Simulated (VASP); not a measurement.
Data:

```
CELL_PARAMETERS angstrom
      0.00000     7.83395     7.83395
      7.83395     0.00000     7.83395
      7.83395     7.83395     0.00000
ATOMIC_POSITIONS crystal
  Mg 0.00000 0.00000 0.00000
  Mg 0.00000 0.00000 0.33333
  Mg 0.00000 0.00000 0.66667
  Mg 0.00000 0.33333 0.00000
  Mg 0.00000 0.33333 0.33333
  Mg 0.00000 0.33333 0.66667
  Mg 0.00000 0.66667 0.00000
  Mg 0.00000 0.66667 0.33333
  Mg 0.00000 0.66667 0.66667
  Mg 0.33333 0.00000 0.00000
  Mg 0.33333 0.00000 0.33333
  Mg 0.33333 0.00000 0.66667
  Mg 0.33333 0.33333 0.00000
  Mg 0.33333 0.33333 0.33333
  Mg 0.49901 0.49820 0.50063
  Mg 0.33107 0.33201 0.66417
  Mg 0.33333 0.66667 0.00000
  Mg 0.33222 0.66490 0.33168
  Mg 0.33167 0.67034 0.66310
  Mg 0.66667 0.00000 0.00000
  Mg 0.66667 0.00000 0.33333
  Mg 0.66667 0.00000 0.66667
  Mg 0.66667 0.33333 0.00000
  Mg 0.66885 0.33626 0.33612
  Mg 0.66504 0.33521 0.66766
  Mg 0.66667 0.66667 0.00000
  Mg 0.66655 0.67027 0.33543
  Mg 0.66667 0.66667 0.66667
  S  0.16667 0.16667 0.16667
  S  0.16667 0.16667 0.50000
  S  0.16667 0.16667 0.83333
  S  0.16667 0.50000 0.16667
  S  0.16667 0.50000 0.50000
  S  0.16667 0.50000 0.83333
  S  0.16667 0.83333 0.16667
  S  0.16667 0.83333 0.50000
  S  0.16667 0.83333 0.83333
  S  0.50000 0.16667 0.16667
  S  0.50000 0.16667 0.50000
  S  0.50000 0.16667 0.83333
  S  0.50000 0.50000 0.16667
  S  0.50000 0.50000 0.83333
  S  0.50000 0.83333 0.16667
  S  0.50000 0.83333 0.50000
  S  0.50000 0.83333 0.83333
  S  0.83333 0.16667 0.16667
  S  0.83333 0.16667 0.50000
  S  0.83333 0.16667 0.83333
  S  0.83333 0.50000 0.16667
  S  0.83333 0.50000 0.50000
  S  0.83333 0.50000 0.83333
  S  0.83333 0.83333 0.16667
  S  0.83333 0.83333 0.50000
  S  0.83333 0.83333 0.83333
```
Cell charge +1.

The numbers are results of PBE GGA, VASP's PBE PAW potentials (set 64) (plane waves; VASP 6.6.1), not measurements. Settings: PREC = Normal, LREAL = Auto, ISYM = 0, NELECT = 211.0, EDIFF = 1E-5, 400 eV cut-off, 1×1×1 Γ-centred mesh, Gaussian smearing of 0.050 eV, potentials Mg S. The cell's moment is fixed (NUPDOWN = 1).

The cell is charged, with a uniform compensating background. The supercell is sampled at Γ alone, which is coarse: total energies, pressure and levels can be off, energies of defects by several tenths of an eV. The run has a spin-polarised start.

Problem. The ions are relaxed. Predict the relaxed structure.

Solution. 
```
CELL_PARAMETERS angstrom
      0.00000     7.83395     7.83395
      7.83395     0.00000     7.83395
      7.83395     7.83395     0.00000
ATOMIC_POSITIONS crystal
  Mg 0.99947 0.00015 0.00017
  Mg 0.99851 0.00165 0.33445
  Mg 0.00130 0.99860 0.66535
  Mg 0.99896 0.33592 0.00091
  Mg 0.00137 0.33268 0.33254
  Mg 0.99971 0.33423 0.66605
  Mg 0.00112 0.66441 0.99889
  Mg 0.99994 0.66592 0.33394
  Mg 0.99880 0.66748 0.66728
  Mg 0.33424 0.00014 0.00009
  Mg 0.33233 0.00176 0.33347
  Mg 0.33467 0.99867 0.66549
  Mg 0.33275 0.33427 0.00002
  Mg 0.33381 0.33242 0.33225
  Mg 0.49829 0.50057 0.50132
  Mg 0.31550 0.31274 0.68430
  Mg 0.33555 0.66446 0.99885
  Mg 0.31347 0.68649 0.31479
  Mg 0.32136 0.68186 0.67634
  Mg 0.66538 0.99998 0.99996
  Mg 0.66543 0.00187 0.33428
  Mg 0.66764 0.99842 0.66643
  Mg 0.66440 0.33566 0.00108
  Mg 0.67834 0.31976 0.32394
  Mg 0.68637 0.31374 0.68455
  Mg 0.66726 0.66596 0.99976
  Mg 0.68390 0.68659 0.31616
  Mg 0.66617 0.66776 0.66764
  S  0.16719 0.16695 0.16513
  S  0.16579 0.16774 0.50049
  S  0.16026 0.16040 0.83957
  S  0.16616 0.50108 0.16634
  S  0.17154 0.49989 0.49969
  S  0.16862 0.49501 0.83059
  S  0.16047 0.83947 0.16010
  S  0.16572 0.83466 0.49402
  S  0.16567 0.83413 0.83406
  S  0.50053 0.16676 0.16512
  S  0.49487 0.16518 0.50531
  S  0.50037 0.17108 0.82803
  S  0.49465 0.50487 0.16834
  S  0.50548 0.49527 0.83154
  S  0.49937 0.82896 0.17191
  S  0.50516 0.83575 0.49445
  S  0.49924 0.83354 0.83480
  S  0.83383 0.16642 0.16624
  S  0.83429 0.16561 0.50554
  S  0.83897 0.16078 0.83967
  S  0.83176 0.50502 0.16893
  S  0.82853 0.50018 0.50021
  S  0.83392 0.49909 0.83352
  S  0.83907 0.83947 0.16070
  S  0.83417 0.83237 0.49952
  S  0.83275 0.83336 0.83468
```
Cell charge +1. The cell ends with 1.00 μB, on the first 30 sites 0.00 0.00 0.00 0.00 0.00 0.00 0.00 0.00 0.00 0.00 0.00 0.00 0.00 0.00 0.06 0.00 0.00 0.00 0.06 0.00 0.00 0.00 0.00 0.05 0.00 0.00 0.00 0.00 0.00 0.00 μB.

Problem. How much energy does the relaxation gain?

Solution. The energy (σ→0) changes by -28.1 meV/atom, in 11 ionic steps.

```json
[
 {"step": "1", "E(σ→0) (eV)": "-219.2062", "max force (eV/Å)": "2.187", "pressure (GPa)": "1.04", "volume (Å³)": "961.55"},
 {"step": "2", "E(σ→0) (eV)": "-220.0680", "max force (eV/Å)": "1.134", "pressure (GPa)": "1.12", "volume (Å³)": "961.55"},
 {"step": "3", "E(σ→0) (eV)": "-220.3597", "max force (eV/Å)": "0.792", "pressure (GPa)": "1.29", "volume (Å³)": "961.55"},
 {"step": "4", "E(σ→0) (eV)": "-220.5948", "max force (eV/Å)": "0.412", "pressure (GPa)": "1.28", "volume (Å³)": "961.55"},
 {"step": "5", "E(σ→0) (eV)": "-220.6825", "max force (eV/Å)": "0.180", "pressure (GPa)": "1.32", "volume (Å³)": "961.55"},
 {"step": "6", "E(σ→0) (eV)": "-220.6837", "max force (eV/Å)": "0.190", "pressure (GPa)": "1.32", "volume (Å³)": "961.55"},
 {"step": "7", "E(σ→0) (eV)": "-220.7000", "max force (eV/Å)": "0.143", "pressure (GPa)": "1.33", "volume (Å³)": "961.55"},
 {"step": "8", "E(σ→0) (eV)": "-220.7110", "max force (eV/Å)": "0.148", "pressure (GPa)": "1.36", "volume (Å³)": "961.55"},
 {"step": "9", "E(σ→0) (eV)": "-220.7201", "max force (eV/Å)": "0.050", "pressure (GPa)": "1.35", "volume (Å³)": "961.55"},
 {"step": "10", "E(σ→0) (eV)": "-220.7209", "max force (eV/Å)": "0.052", "pressure (GPa)": "1.35", "volume (Å³)": "961.55"},
 {"step": "11", "E(σ→0) (eV)": "-220.7232", "max force (eV/Å)": "0.024", "pressure (GPa)": "1.35", "volume (Å³)": "961.55"}
]
```

The cell is a supercell with a defect, built from a database entry that may be metastable or hypothetical: Mg_S, charge +1.
